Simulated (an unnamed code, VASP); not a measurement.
# CdF2 in two plane-wave programs

Aim: how closely do two programs agree when they are given the same cell, functional and k mesh? The cell is taken from a series of runs on this material, whose earlier steps may have relaxed, scaled, displaced or heated it; both programs get it as it stands.

Method: plane waves, with VASP 6.6.1 beside it; PBE, in the unnamed code.

**1. Starting point**

The cell holds 3 atoms: 1 Cd and 2 F. Its edges and angles: a = 3.447 Å, b = 3.447 Å, c = 27.600 Å, α = 90.0°, β = 90.0°, γ = 120.0°. Vacuum lies along c.

Structure file:

```cif
data_structure
_symmetry_space_group_name_H-M 'P 1'
_symmetry_Int_Tables_number 1
_cell_length_a 3.4471
_cell_length_b 3.4471
_cell_length_c 27.6000
_cell_angle_alpha 90.000
_cell_angle_beta 90.000
_cell_angle_gamma 120.000
_cell_volume 284.02
loop_
_atom_site_label
_atom_site_type_symbol
_atom_site_fract_x
_atom_site_fract_y
_atom_site_fract_z
_atom_site_occupancy
Cd1 Cd 0.00000 0.00000 0.36232 1
F2 F 0.33333 0.66667 0.40086 1
F3 F 0.66667 0.33333 0.32378 1
```

**2. The unnamed code: zone-centre phonons, PBE, pair 1**

The unnamed code runs on its PAW soft_1 files.

Second derivatives magnify differences that forces hide, and they need a tight electronic threshold.

File input.yaml:

```yaml
crystal:
  lattice:
    - [3.4471208473, 0.0, 0.0]
    - [-1.7235604236, 2.9852942237, 0.0]
    - [0.0, 0.0, 27.6]
  atoms:
    - { symbol: Cd, position: [0.0, 0.0, 0.3623188406] }
    - { symbol: F, position: [0.3333333333, 0.6666666667, 0.4008601765] }
    - { symbol: F, position: [0.6666666667, 0.3333333333, 0.3237775047] }
  periodic: [true, true, false]
kpoints:
  mp_grid: { grid: [9, 9, 1] }
hamiltonian:
  xc: pbe
  pseudopotentials: { kind: paw, paw: { folder: soft_1 } }
scf:
  occupations: { method: fixed }
output:
  eigenvalues: true
phonons:
  method: dfpt
```

On the command line:

```console
dft run input.yaml --threads 4 --pin off --max-ram 16384MiB --backend cpu --events-out ev --progress --plain --runs-dir out
```

Numbers of over 12 decimals in the logs are rounded to 6 here.

The log of the run:

```text
Warning: crystal.symmetry: narrowed to the stabiliser of the run's FFT grids — unitary ops 12 → 6. A phonons.method: dfpt run fills in the rows of the dynamical matrix that it does not solve by its symmetry operations, which is exact only for operations that map its FFT grids onto themselves: filled in by any other, the frequencies could depend on the order in which like atoms are typed, or, by more than the grids' own error, on where the crystal sits among the grids' points. Excluded: 6 operations. The run can therefore solve more perturbations, solve them on more k-points, or both, and cost more. [rest of the remark cut]
Engine: dft, aarch64-unknown-linux-gnu
Pseudopotentials: kind: paw
Pseudopotential: Cd, paw, valence charge 20, recommended cutoff 420 eV (normal), soft_1/Cd.paw
Pseudopotential: F, paw, valence charge 7, recommended cutoff 420 eV (normal), soft_1/F.paw
Functional definition: PBE
  parameter kappa = 0.804
  parameter beta = 0.066725
  exchange = pbe_x(kappa = kappa, mu = beta*pi^2/3)
  correlation = pbe_c(beta = beta)
Crystal: 3 atoms, lattice volume = 284.022 Å³
Basis set: ecut = 420 eV, 5529 PW (Γ), exchange–correlation on 48×48×384 points (8 copies of the dense FFT grid, shifted against one another)
Bands: 21, of which v1, the nominal top of the filled ones, is band 17 counted from 1 (16 counted from 0)
Symmetry: 12 space group operations
k-points: 25 of 81 (irreducible under 2 space group operations, time reversal used)
Non-local potential: Cd, projectors of the file, l = 0: 3, l = 1: 2, l = 2: 2, l = 3: 1
Non-local potential: F, projectors of the file, l = 0: 2, l = 1: 2, l = 2: 1
PAW form: soft (Blöchl's): semilocal exchange-correlation on the pseudo side does not see the compensation charge
PAW one-centre angular grid: Cd, 590 points (default); XC on 64 Gauss nodes
PAW one-centre angular grid: F, 110 points (default); XC on 64 Gauss nodes
Initial density: superposition of atomic densities (neutral atoms: chi_scale 0, normalization atom)
Initial wavefunctions: pseudopotential atomic-orbital guess
Functional: x = pbe(κ = 0.804, μ = 0.219515), c = pbe(β = 0.066725)
SCF iter   1: F=—  HF=-9873.792963 eV  |F-HF|=—  |Δ(HF+E_count)|=         —  Δρ=4.60e-2  dr2=5.96e0  ethr=3.10e-3  ⟨swp⟩=6.2  Hψ=2383  notcnv=0  defer=40
preconditioner: auto → none  [insulator: Δε(μ)=4.732 eV  Ē_g=15.346 eV  n_scr=16 (ndim 8)  ℏωp=11.2 eV  f_vac=0.822  ε∞_Penn≈1.5]
SCF iter   2: F=—  HF=-9872.526441 eV  |F-HF|=—  |Δ(HF+E_count)|=    1.27e0  Δρ=3.71e-2  dr2=1.90e0  ethr=3.10e-3  ⟨swp⟩=4.4  Hψ=1441  notcnv=0  defer=49
SCF iter   3: F=—  HF=-9872.013169 eV  |F-HF|=—  |Δ(HF+E_count)|=   5.13e-1  Δρ=6.82e-3  dr2=8.94e-2  ethr=3.10e-3  ⟨swp⟩=2.9  Hψ=1261  notcnv=0  defer=46
SCF iter   4: F=—  HF=-9871.998742 eV  |F-HF|=—  |Δ(HF+E_count)|=   1.44e-2  Δρ=1.53e-3  dr2=4.49e-3  ethr=2.63e-4  ⟨swp⟩=3.9  Hψ=1331  notcnv=0  defer=49
SCF iter   5: F=—  HF=-9871.997738 eV  |F-HF|=—  |Δ(HF+E_count)|=   1.00e-3  Δρ=2.45e-4  dr2=7.56e-5  ethr=1.32e-5  ⟨swp⟩=3.6  Hψ=1194  notcnv=0  defer=49
SCF iter   6: F=—  HF=-9871.997735 eV  |F-HF|=—  |Δ(HF+E_count)|=   3.49e-6  Δρ=1.08e-4  dr2=2.38e-5  ethr=2.22e-7  ⟨swp⟩=3.0  Hψ=1186  notcnv=0  defer=49
SCF iter   7: F=—  HF=-9871.997726 eV  |F-HF|=—  |Δ(HF+E_count)|=   8.79e-6  Δρ=2.61e-5  dr2=1.48e-6  ethr=6.99e-8  ⟨swp⟩=3.0  Hψ=941  notcnv=0  defer=49
SCF iter   8: F=—  HF=-9871.997721 eV  |F-HF|=—  |Δ(HF+E_count)|=   5.29e-6  Δρ=3.46e-6  dr2=2.08e-8  ethr=4.35e-9  ⟨swp⟩=3.1  Hψ=1179  notcnv=0  defer=48
SCF iter   9: F=—  HF=-9871.997721 eV  |F-HF|=—  |Δ(HF+E_count)|=   5.20e-9  Δρ=6.36e-7  dr2=7.92e-10  ethr=6.10e-11  ⟨swp⟩=3.4  Hψ=1208  notcnv=0  defer=48
SCF iter  10: F=-9871.997721 eV  HF=-9871.997721 eV  |F-HF|=1.09e-11  |Δ(HF+E_count)|=  1.35e-10  Δρ=3.90e-8  dr2=4.46e-12  ethr=1.00e-12  ⟨swp⟩=20.2  Hψ=4895  notcnv=0
SCF 1 converged in 10 iterations: F = -9871.997721 eV  dr2 = 4.46e-12
  greatest PAW one-centre occupation: 1.000 electrons in one spin orbital (limit 2), on the Cd atom at site 0 (counted from 0), in its partial waves of l = 1
DFPT response loops at Γ: preconditioner auto → none (the input reference at scf.mixing.eps_inf says where Resta's filter doesn't serve); β = 0.50; Broyden in place of MSR1
SCF converged after 10 iterations
Free energy (F): -9871.997721 eV
Harris-Foulkes:  -9871.997721 eV  (|F-HF|=1.09e-11)
Internal energy: -9871.997721 eV  (E = F + TS)
E sigma→0 (E₀):  -9871.997721 eV
Fermi energy:    -8.962844 eV
--- Per-component energies (eV) ---
  E_band       = -1002.775407
  E_kinetic    = 834.752583
  E_local      = -64981.984795  (includes V_loc(G=0)·N_el)
  E_nonlocal   = 298.038607
  E_hartree    = 31972.755000
  E_xc         = -309.278383
  E_vxc        = -391.817591  (∫ρ·V_xc dr)
  E_paw        = -4511.890352  (= ΣΔE_a)
  E_vpaw       = -707.275611  (= ΣTr[D̂ρ^β])
  E_aug_tail   = 0.001708  (compensation charges beyond the density's cutoff)
  E_ewald      = 26825.607911
  E_smearing   = -0.000000  (= −TS)
  E_closure    = 0.000000  (closes the sum)
  Σ components = -9871.997721   (vs F -9871.997721, Δ=0.00e0)
--- Band table (eV; the first three rows and the last of 25) ---
  k-point 0: bands = [... 13 lower, -10.2141, -9.9252, -8.9628, -8.9628, -5.0580, -1.5603 (-1.5603°), -0.1103, 0.1986]
  k-point 1: bands = [... 13 lower, -10.1943, -9.8747, -9.1458, -8.9965, -4.7056, -1.2868 (-1.2868°), 0.0830, 0.4181]
  k-point 2: bands = [... 13 lower, -10.3516, -9.8423, -9.4500, -9.0451, -3.8032, -0.5676 (-0.5676°), 0.6542, 1.0647]
  k-point 24: bands = [... 13 lower, -10.7003, -10.1367, -9.3358, -9.2295, -2.0467, 1.0188 (1.0188°), 1.7503, 2.4661]
  ° read free of the cell's end (the report's vacuum.weakly_bound_levels)
--- Phonons (Γ-DFPT): 6 representative perturbations + reference, on 25 of 81 k-points (Σ response iterations 24) ---
  ASR residual: 2.306e-5 → 0.000e0 eV/Å²; symmetrization residual: 6.572e-6 eV/Å²
  The last average, over the group as it would stand without the narrowing to the FFT grids, took up to 4.409e-6 eV/Å² of the zone centre's force constants
  ASR residual per site (eV/Å²): 2.31e-5 6.71e-6 9.21e-6
  Γ frequencies (cm⁻¹): 0.00 0.00 0.00 231.49 231.49 269.88 269.88 304.90 328.81
  non-analytic LO–TO correction: not included (Born effective charges unavailable; polar crystals: no LO–TO splitting at Γ)
```

Run time: 20 s. Hardware: 4 threads of Arm Neoverse V2, shared host; peak memory 0.9 GiB.

The column dr2 measures how far the density is from self-consistency, as an energy; F and HF (Harris–Foulkes) agree once it is small.

(Continued in part 2 of 3.)

[Lines on the potential files, build, host, timing and source positions are cut from VASP's logs without a mark.]

[Logs are printed without paths, hosts, clocks, repeated set-up lines and the standing remarks that a program may print on its own settings, such as how far it seeks lower states.]

[Hosts, paths, dates, database ids (printed as entryN), source tags and the programs' standing remarks are cut or masked in the printed files.]

[VASP runs that did not converge can be left out without a line of their own.]
